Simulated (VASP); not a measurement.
Method: r2SCAN meta-GGA, VASP's PBE PAW potentials (set 64) (plane waves; VASP).

VASP ran on this input.

### INCAR
```
SYSTEM = TiSe2
PREC = Accurate
ENCUT = 400
EDIFF = 1E-8
NELM = 100
ALGO = Normal
LREAL = .FALSE.
LASPH = .TRUE.
ISMEAR = 1
SIGMA = 0.1
METAGGA = R2SCAN
LMIXTAU = .TRUE.
LMAXMIX = 4
LWAVE = .FALSE.
LCHARG = .FALSE.
IBRION = 1
ISIF = 2
NSW = 30
EDIFFG = -0.001
```

File KPOINTS:
```
Regular mesh
0
G
 9 9 5
0 0 0
```

### POSCAR
```
TiSe2
1
    1.7779566035    -3.0795112422     0.0000000000
    1.7779566035     3.0795112422     0.0000000000
    0.0000000000     0.0000000000     6.2610250179
Ti Se
1 2
Direct
  0.0000000000   0.0000000000   0.0000000000
  0.3333330000   0.6666670000   0.2433397313
  0.6666670000   0.3333330000   0.7566602687
```

POTCAR, in this order: Ti_sv Se (PBE.64 set). Program: vasp_std.

The run wrote:

### OUTCAR
```
 ion  position               nearest neighbor table
   1  0.000  0.000  0.000-   2 2.56   3 2.56   3 2.56   2 2.56   3 2.56   2 2.56
   2  0.333  0.667  0.243-   1 2.56   1 2.56   1 2.56
   3  0.667  0.333  0.757-   1 2.56   1 2.56   1 2.56
  LATTYP: Found a hexagonal cell.
 ALAT       =     3.5559132687
 C/A-ratio  =     1.7607361442
 Subroutine PRICEL returns:
 Original cell was already a primitive cell.
 Subroutine GETGRP returns: Found 12 space group operations
The static configuration has the point symmetry D_3d.
The dynamic configuration has the point symmetry D_3d.
 Subroutine INISYM returns: Found 12 space group operations
 Subroutine IBZKPT returns following result:
 Found     50 irreducible k-points:

 Following reciprocal coordinates:
            Coordinates               Weight
  0.000000  0.000000  0.000000      1.000000
  0.111111  0.000000  0.000000      6.000000
  0.222222  0.000000  0.000000      6.000000
  0.333333  0.000000  0.000000      6.000000
  0.444444  0.000000  0.000000      6.000000
  0.111111  0.111111  0.000000      6.000000
  0.222222  0.111111  0.000000     12.000000
  0.333333  0.111111  0.000000     12.000000
  0.444444  0.111111  0.000000      6.000000
  0.222222  0.222222  0.000000      6.000000
  0.333333  0.222222  0.000000     12.000000
  0.333333  0.333333  0.000000      2.000000
  0.000000  0.000000  0.200000      2.000000
  0.111111  0.000000  0.200000      6.000000
  0.000000  0.111111  0.200000      6.000000
  0.222222  0.000000  0.200000      6.000000
  0.000000  0.222222  0.200000      6.000000
  0.333333  0.000000  0.200000      6.000000
  0.000000  0.333333  0.200000      6.000000
  0.444444  0.000000  0.200000      6.000000
  0.000000  0.444444  0.200000      6.000000
  0.111111  0.111111  0.200000     12.000000
  0.222222  0.111111  0.200000     12.000000
 -0.111111  0.333333  0.200000     12.000000
  0.333333  0.111111  0.200000     12.000000
 -0.111111  0.444444  0.200000     12.000000
  0.444444  0.111111  0.200000     12.000000
  0.222222  0.222222  0.200000     12.000000
  0.333333  0.222222  0.200000     12.000000
 -0.222222 -0.444444  0.200000     12.000000
  0.333333  0.333333  0.200000      4.000000
  0.000000  0.000000  0.400000      2.000000
  0.111111  0.000000  0.400000      6.000000
  0.000000  0.111111  0.400000      6.000000
  0.222222  0.000000  0.400000      6.000000
  0.000000  0.222222  0.400000      6.000000
  0.333333  0.000000  0.400000      6.000000
  0.000000  0.333333  0.400000      6.000000
  0.444444  0.000000  0.400000      6.000000
  0.000000  0.444444  0.400000      6.000000
   k-points           NKPTS =     50   k-points in BZ     NKDIM =     50   number of bands    NBANDS=     16
   number of dos      NEDOS =    301   number of ions     NIONS =      3
   total plane-waves  NPLWV =  24192
   dimension x,y,z NGX =    24 NGY =   24 NGZ =   42
   dimension x,y,z NGXF=    48 NGYF=   48 NGZF=   84
   ions per type =               1   2
   PREC   = accura    normal or accurate (medium, high low for compatibility)
   ISTART =      0    job   : 0-new  1-cont  2-samecut
   ICHARG =      2    charge: 1-file 2-atom 10-const
   ISPIN  =      1    spin polarized calculation?
   LNONCOLLINEAR =      F non collinear calculations
   LSORBIT =      F    spin-orbit coupling
   INIWAV =      1    electr: 0-lowe 1-rand  2-diag
   ENCUT  =  400.0 eV  29.40 Ry    5.42 a.u.   5.80  5.80 10.21*2*pi/ulx,y,z
   NELM   =    100;   NELMIN=  2; NELMDL= -5     # of ELM steps
   EDIFF  = 0.1E-07   stopping-criterion for ELM
   LREAL  =      F    real-space projection
...
```

**OSZICAR**
```
       N       E                     dE             d eps       ncg     rms          rms(c)
DAV:   1     0.152604458190E+03    0.15260E+03   -0.10337E+04  1600   0.124E+03
DAV:   2    -0.360247436541E+02   -0.18863E+03   -0.18627E+03  1792   0.341E+02
DAV:   3    -0.533799138154E+02   -0.17355E+02   -0.17275E+02  2544   0.995E+01
DAV:   4    -0.538136235269E+02   -0.43371E+00   -0.43351E+00  1960   0.160E+01
DAV:   5    -0.538356883800E+02   -0.22065E-01   -0.22062E-01  2624   0.282E+00    0.133E+01
DAV:   6    -0.486250033535E+02    0.52107E+01   -0.42861E+01  2120   0.595E+01    0.907E+00
DAV:   7    -0.462498082799E+02    0.23752E+01   -0.21931E+01  2256   0.301E+01    0.486E+00
DAV:   8    -0.447081505723E+02    0.15417E+01   -0.39544E+00  2040   0.148E+01    0.187E+00
DAV:   9    -0.453448521320E+02   -0.63670E+00   -0.84577E-01  1600   0.721E+00    0.130E+00
DAV:  10    -0.454422151441E+02   -0.97363E-01   -0.27136E-01  1680   0.420E+00    0.295E-01
DAV:  11    -0.454738378041E+02   -0.31623E-01   -0.49608E-02  1632   0.234E+00    0.156E-01
DAV:  12    -0.454807793303E+02   -0.69415E-02   -0.13165E-02  1664   0.117E+00    0.660E-02
DAV:  13    -0.454837727902E+02   -0.29935E-02   -0.21554E-03  1712   0.513E-01    0.222E-02
DAV:  14    -0.454836903144E+02    0.82476E-04   -0.32759E-04  2096   0.227E-01    0.225E-02
DAV:  15    -0.454838433213E+02   -0.15301E-03   -0.20103E-04  1680   0.168E-01    0.820E-03
DAV:  16    -0.454838630822E+02   -0.19761E-04   -0.65622E-05  1808   0.983E-02    0.261E-03
DAV:  17    -0.454838758598E+02   -0.12778E-04   -0.91929E-06  1848   0.362E-02    0.314E-03
DAV:  18    -0.454838726744E+02    0.31854E-05   -0.37251E-06  1824   0.216E-02    0.639E-04
DAV:  19    -0.454838734207E+02   -0.74625E-06   -0.26104E-07  2304   0.460E-03    0.564E-04
DAV:  20    -0.454838728261E+02    0.59456E-06   -0.42439E-08  1912   0.217E-03    0.273E-04
DAV:  21    -0.454838728695E+02   -0.43446E-07   -0.26703E-08  1440   0.142E-03    0.214E-04
DAV:  22    -0.454838731369E+02   -0.26737E-06   -0.11585E-08  1008   0.128E-03    0.807E-05
DAV:  23    -0.454838731335E+02    0.33992E-08   -0.11161E-09   928   0.341E-04
   1 F= -.45483873E+02 E0= -.45483936E+02  d E =-.454839E+02
       N       E                     dE             d eps       ncg     rms          rms(c)
DAV:   1    -0.454838794541E+02   -0.63172E-05   -0.66656E-04  1616   0.126E-01    0.876E-03
DAV:   2    -0.454838820430E+02   -0.25889E-05   -0.24843E-05  1696   0.322E-02    0.569E-03
DAV:   3    -0.454838832969E+02   -0.12539E-05   -0.15709E-06  2248   0.110E-02    0.320E-03
DAV:   4    -0.454838835217E+02   -0.22476E-06   -0.38276E-07  1952   0.401E-03    0.243E-03
DAV:   5    -0.454838837611E+02   -0.23941E-06   -0.18139E-07  1952   0.329E-03    0.576E-04
DAV:   6    -0.454838838856E+02   -0.12449E-06   -0.51807E-08  1648   0.192E-03    0.149E-04
DAV:   7    -0.454838838980E+02   -0.12458E-07   -0.29341E-08  1560   0.132E-03    0.174E-04
DAV:   8    -0.454838838824E+02    0.15616E-07   -0.41733E-09   832   0.548E-04    0.691E-05
DAV:   9    -0.454838838965E+02   -0.14112E-07   -0.47939E-10   848   0.230E-04    0.337E-05
DAV:  10    -0.454838838852E+02    0.11308E-07   -0.25925E-10   832   0.176E-04    0.156E-05
DAV:  11    -0.454838838913E+02   -0.61118E-08   -0.10087E-10   832   0.821E-05
   2 F= -.45483884E+02 E0= -.45483946E+02  d E =-.107578E-04
       N       E                     dE             d eps       ncg     rms          rms(c)
DAV:   1    -0.454838841066E+02   -0.22140E-06   -0.37948E-04  1616   0.950E-02    0.661E-03
DAV:   2    -0.454838855547E+02   -0.14481E-05   -0.14163E-05  1680   0.243E-02    0.431E-03
DAV:   3    -0.454838863209E+02   -0.76623E-06   -0.90830E-07  2256   0.838E-03    0.242E-03
DAV:   4    -0.454838864811E+02   -0.16017E-06   -0.21802E-07  1928   0.303E-03    0.183E-03
DAV:   5    -0.454838866593E+02   -0.17824E-06   -0.10243E-07  1984   0.248E-03    0.434E-04
DAV:   6    -0.454838867612E+02   -0.10187E-06   -0.29127E-08  1328   0.147E-03    0.113E-04
DAV:   7    -0.454838867611E+02    0.68212E-10   -0.15056E-08  1048   0.101E-03
   3 F= -.45483887E+02 E0= -.45483949E+02  d E =-.286978E-05
```

**OUTCAR**
```
------------------------ aborting loop because EDIFF is reached ----------------------------------------
  FORCE on cell =-STRESS in cart. coord.  units (eV):
  Direction    XX          YY          ZZ          XY          YZ          ZX
  --------------------------------------------------------------------------------------
  Total       -0.0315038     -0.0315038      0.0440927      0.0000000      0.0000000      0.0000000
  in kB       -0.7361982     -0.7361982      1.0303824      0.0000000      0.0000000      0.0000000
  external PRESSURE =      -0.1473380 kB  Pullay stress =       0.0000000 kB
  volume of cell :       68.56
      direct lattice vectors                 reciprocal lattice vectors
     1.777956604 -3.079511242  0.000000000     0.281221712 -0.162363427  0.000000000
     1.777956604  3.079511242  0.000000000     0.281221712  0.162363427  0.000000000
     0.000000000  0.000000000  6.261025018     0.000000000  0.000000000  0.159718257
 POSITION                                       TOTAL-FORCE (eV/Angst)
 -----------------------------------------------------------------------------------
     -0.00000      0.00000      0.00000         0.000000      0.000000      0.000000
      1.77796      1.02651      1.52253         0.000000     -0.000000     -0.000007
      1.77796     -1.02651      4.73849        -0.000000      0.000000      0.000007
 -----------------------------------------------------------------------------------
    total drift:                                0.000000     -0.000000      0.000000
  FREE ENERGIE OF THE ION-ELECTRON SYSTEM (eV)
  ---------------------------------------------------
  free  energy   TOTEN  =       -45.4838867611 eV

  energy  without entropy=      -45.4840733263  energy(sigma->0) =      -45.48394895

 reached required accuracy - stopping structural energy minimisation
```
(Selected blocks of OUTCAR.)

File CONTCAR:
```
TiSe2
   1.00000000000000
     1.7779566035000001   -3.0795112422000002    0.0000000000000000
     1.7779566035000001    3.0795112422000002    0.0000000000000000
     0.0000000000000000    0.0000000000000000    6.2610250178999998
  Ti              Se
     1     2
Direct
    -0.0000000000000000   -0.0000000000000000    0.0000000000000000
     0.3333330000000032    0.6666669999999968    0.2431765873478883
     0.6666669999999968    0.3333330000000032    0.7568234126521117
```

The compound is TiSe2 in the 1T layered structure. This run relaxes the ions in a fixed cell. Symmetry was kept, so distortions that lower it aren't found. The start is the result of an earlier pass.
